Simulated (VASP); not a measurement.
Level of theory: r2SCAN meta-GGA, VASP's PBE PAW potentials (set 64) (plane waves; VASP).

VASP ran on this input.

KPOINTS:
```
K-points
0
Gamma
10 10 10
0 0 0
```

**POSCAR**
```
CaO
1
    0.0000000000     2.4050000000     2.4050000000
    2.4050000000     0.0000000000     2.4050000000
    2.4050000000     2.4050000000     0.0000000000
Ca O
1 1
Direct
  0.0155925156  -0.0155925156  -0.0155925156
  0.5000000000   0.5000000000   0.5000000000
```

### INCAR
```
LASPH = .TRUE.
ENCUT = 600
EDIFF = 1E-7   # SCF stop (eV)
LCHARG = .FALSE.
METAGGA = R2SCAN
ISIF = 2   # forces and stress, cell fixed
PREC = Accurate
LWAVE = .FALSE.
LREAL = .FALSE.   # projection in real space or not
NELM = 100
SIGMA = 0.05   # width (eV)
LMIXTAU = .TRUE.
ALGO = Normal
SYSTEM = CaO
ISMEAR = 0
```

POTCAR, in this order: Ca_sv O (PBE.64 set). Program: vasp_std.

The run wrote:

File OSZICAR:
```
       N       E                     dE             d eps       ncg     rms          rms(c)
DAV:   1     0.137619979048E+03    0.13762E+03   -0.95099E+03  2448   0.156E+03
DAV:   2    -0.169642956593E+02   -0.15458E+03   -0.14559E+03  2744   0.373E+02
DAV:   3    -0.249337612427E+02   -0.79695E+01   -0.78924E+01  3144   0.872E+01
DAV:   4    -0.252714902155E+02   -0.33773E+00   -0.33718E+00  3756   0.154E+01
DAV:   5    -0.252753148231E+02   -0.38246E-02   -0.38241E-02  3028   0.169E+00    0.769E+00
DAV:   6    -0.194609492934E+02    0.58144E+01   -0.55845E+00  2940   0.311E+01    0.277E+00
DAV:   7    -0.195401328139E+02   -0.79184E-01   -0.14842E+00  3404   0.123E+01    0.234E+00
DAV:   8    -0.204047172611E+02   -0.86458E+00   -0.18439E+00  3148   0.154E+01    0.225E+00
DAV:   9    -0.193477071223E+02    0.10570E+01   -0.85773E-01  3472   0.113E+01    0.255E-01
DAV:  10    -0.194475837001E+02   -0.99877E-01   -0.74824E-02  3016   0.339E+00    0.126E-01
DAV:  11    -0.194477055204E+02   -0.12182E-03   -0.11984E-03  3380   0.368E-01    0.122E-01
DAV:  12    -0.194469193810E+02    0.78614E-03   -0.21553E-04  3444   0.201E-01    0.136E-01
DAV:  13    -0.194459355784E+02    0.98380E-03   -0.10771E-02  2480   0.136E+00    0.232E-01
DAV:  14    -0.194518368916E+02   -0.59013E-02   -0.94386E-03  2652   0.940E-01    0.503E-01
DAV:  15    -0.194477100321E+02    0.41269E-02   -0.59888E-03  2572   0.946E-01    0.722E-01
DAV:  16    -0.194477297174E+02   -0.19685E-04   -0.13147E-03  2504   0.487E-01    0.705E-01
DAV:  17    -0.194476231724E+02    0.10655E-03   -0.72742E-03  2508   0.109E+00    0.330E-01
DAV:  18    -0.194474467537E+02    0.17642E-03   -0.23765E-03  2932   0.483E-01    0.139E-01
DAV:  19    -0.194475555097E+02   -0.10876E-03   -0.38462E-04  3924   0.254E-01    0.644E-02
DAV:  20    -0.194475411638E+02    0.14346E-04   -0.10554E-04  3204   0.115E-01    0.137E-02
DAV:  21    -0.194475398180E+02    0.13458E-05   -0.93666E-06  3420   0.336E-02    0.430E-03
DAV:  22    -0.194475370265E+02    0.27915E-05   -0.29396E-06  3260   0.218E-02    0.474E-03
DAV:  23    -0.194475393801E+02   -0.23535E-05   -0.39232E-07  2612   0.966E-03    0.285E-03
DAV:  24    -0.194475392714E+02    0.10867E-06   -0.11817E-07  1764   0.419E-03    0.176E-03
DAV:  25    -0.194475397153E+02   -0.44394E-06   -0.94463E-08  1336   0.330E-03    0.600E-04
DAV:  26    -0.194475398242E+02   -0.10880E-06   -0.13146E-08  1328   0.155E-03    0.178E-04
DAV:  27    -0.194475398706E+02   -0.46493E-07   -0.45275E-09  1316   0.753E-04
   1 F= -.19447540E+02 E0= -.19447540E+02  d E =-.477596E-16
```

### OUTCAR
```
------------------------ aborting loop because EDIFF is reached ----------------------------------------
  FORCE on cell =-STRESS in cart. coord.  units (eV):
  Direction    XX          YY          ZZ          XY          YZ          ZX
  --------------------------------------------------------------------------------------
  Total        0.1225959     -0.0419858     -0.0419858     -0.0000000      0.0000000      0.0000000
  in kB        7.0601097     -2.4178976     -2.4178976     -0.0000000      0.0000000      0.0000000
  external PRESSURE =       0.7414382 kB  Pullay stress =       0.0000000 kB
  volume of cell :       27.82
      direct lattice vectors                 reciprocal lattice vectors
     0.000000000  2.405000000  2.405000000    -0.207900208  0.207900208  0.207900208
     2.405000000  0.000000000  2.405000000     0.207900208 -0.207900208  0.207900208
     2.405000000  2.405000000  0.000000000     0.207900208  0.207900208 -0.207900208
 POSITION                                       TOTAL-FORCE (eV/Angst)
 -----------------------------------------------------------------------------------
      4.73500      2.40500      2.40500         0.276238      0.000000      0.000000
      2.40500      2.40500      2.40500        -0.276238      0.000000      0.000000
 -----------------------------------------------------------------------------------
    total drift:                                0.000310     -0.000000     -0.000000
  FREE ENERGIE OF THE ION-ELECTRON SYSTEM (eV)
  ---------------------------------------------------
  free  energy   TOTEN  =       -19.4475398706 eV

  energy  without entropy=      -19.4475398706  energy(sigma->0) =      -19.44753987
```
(Selected blocks of OUTCAR.)

The compound is CaO in the rock salt structure. This cell was strained or had an atom moved on purpose.
